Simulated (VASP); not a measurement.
These are vdW-DF2, VASP's PBE PAW potentials (set 64) (plane waves; VASP) values and carry that method's errors.

VASP input:

### KPOINTS
```
k-points along high-symmetry lines
10
Line-mode
Reciprocal
  0.000000   0.000000   0.000000 ! GAMMA
  0.000000   0.500000   0.000000 ! M

  0.000000   0.500000   0.000000 ! M
 -0.333333   0.666667   0.000000 ! K

 -0.333333   0.666667   0.000000 ! K
  0.000000   0.000000   0.000000 ! GAMMA

  0.000000   0.000000   0.000000 ! GAMMA
  0.000000   0.000000   0.500000 ! A

  0.000000   0.000000   0.500000 ! A
  0.000000   0.500000   0.500000 ! L

  0.000000   0.500000   0.500000 ! L
 -0.333333   0.666667   0.500000 ! H

 -0.333333   0.666667   0.500000 ! H
  0.000000   0.000000   0.500000 ! A

  0.000000   0.500000   0.500000 ! L
  0.000000   0.500000   0.000000 ! M

 -0.333333   0.666667   0.500000 ! H
 -0.333333   0.666667   0.000000 ! K
```

**POSCAR**
```
Zr
3.2913540
  0.5000000221  -0.8660254247   0.0000000000
  0.5000000221   0.8660254247   0.0000000000
  0.0000000000   0.0000000000   1.5959290508
Zr
2
direct
  0.3333330000   0.6666670000   0.2500000000
  0.6666670000   0.3333330000   0.7500000000
```

INCAR:
```
AGGAC  =  0.0
ALGO  =  Normal
EDIFF  =  1E-7
ENCUT  =  520
GGA  =  ML
ICHARG  =  11
ISMEAR  =  0
LASPH  =  .TRUE.
LCHARG  =  .FALSE.
LMAXMIX  =  4
LORBIT  =  11
LREAL  =  .FALSE.
LUSE_VDW  =  .TRUE.
LWAVE  =  .FALSE.
NELM  =  100
PREC  =  Accurate
SIGMA  =  0.05
SYSTEM  =  Zr
ZAB_VDW  =  -1.8867
```

POTCAR, in this order: Zr_sv (PBE.64 set). Program: vasp_std. Read from the step before: CHGCAR.

Output of the run:

**OSZICAR**
```
       N       E                     dE             d eps       ncg     rms          rms(c)
DAV:   1     0.227542834151E+03    0.22754E+03   -0.13865E+04  2888   0.148E+03
DAV:   2     0.422316097261E+01   -0.22332E+03   -0.22144E+03  3592   0.416E+02
DAV:   3    -0.100214578963E+02   -0.14245E+02   -0.14153E+02  5584   0.770E+01
DAV:   4    -0.103083318807E+02   -0.28687E+00   -0.28680E+00  3064   0.121E+01
DAV:   5    -0.103179245050E+02   -0.95926E-02   -0.95926E-02  4656   0.141E+00
DAV:   6    -0.103179762186E+02   -0.51714E-04   -0.51713E-04  3320   0.139E-01
DAV:   7    -0.103179774374E+02   -0.12188E-05   -0.12185E-05  4800   0.156E-02
DAV:   8    -0.103179774473E+02   -0.98885E-08   -0.10853E-07  3024   0.200E-03
   1 F= -.10317977E+02 E0= -.10316409E+02  d E =-.313608E-02
```

File OUTCAR:
```
 val. band max:        8.5666663414   @ k =  -0.1852   0.3704   0.5000

 cond. band min:       8.6114990752   @ k =   0.0000   0.0000   0.3333



 k-point     1 :       0.0000    0.0000    0.0000
  band No.  band energies     occupation
      1     -40.6337      2.00000
      2     -40.5155      2.00000
      3     -18.9876      2.00000
      4     -18.2669      2.00000
      5     -18.2669      2.00000
      6     -18.1678      2.00000
      7     -18.1512      2.00000
      8     -18.1512      2.00000
      9       3.0455      2.00000
     10       5.6492      2.00000
     11       9.3261      0.00000
     12       9.3261      0.00000
     13       9.4342      0.00000
     14       9.5780      0.00000
     15       9.9549      0.00000
     16       9.9549      0.00000

 k-point     2 :       0.0000    0.0556    0.0000
  band No.  band energies     occupation
      1     -40.6309      2.00000
      2     -40.5143      2.00000
      3     -18.9798      2.00000
      4     -18.2840      2.00000
      5     -18.2725      2.00000
      6     -18.1711      2.00000
      7     -18.1691      2.00000
      8     -18.1535      2.00000
      9       3.1273      2.00000
     10       5.7242      2.00000
     11       9.0834      0.00000
     12       9.4004      0.00000
     13       9.4070      0.00000
     14       9.6328      0.00000
     15       9.8858      0.00000
     16      10.0244      0.00000

 k-point     3 :       0.0000    0.1111    0.0000
  band No.  band energies     occupation
      1     -40.6230      2.00000
      2     -40.5111      2.00000
      3     -18.9570      2.00000
      4     -18.3333      2.00000
      5     -18.2886      2.00000
      6     -18.2199      2.00000
      7     -18.1811      2.00000
      8     -18.1604      2.00000
      9       3.3666      2.00000
     10       5.9363      2.00000
     11       8.7421      0.00003
     12       8.9766      0.00000
     13       9.6210      0.00000
     14       9.6729      0.00000
...
```

The density is held fixed in this step, so its total energy and stress have no physical meaning. Zr is a metal: the number of filled bands changes along the path, and the printed "val. band max" and "cond. band min" are only the nearest sampled levels below and above this run's Fermi level, not the edges of a gap. That Fermi level comes from filling the k-points of the path alone; the crystal's own has to be taken from the self-consistent run on a regular mesh.

The compound is Zr in the hcp structure. It was relaxed first, which changed the volume by +6 %.
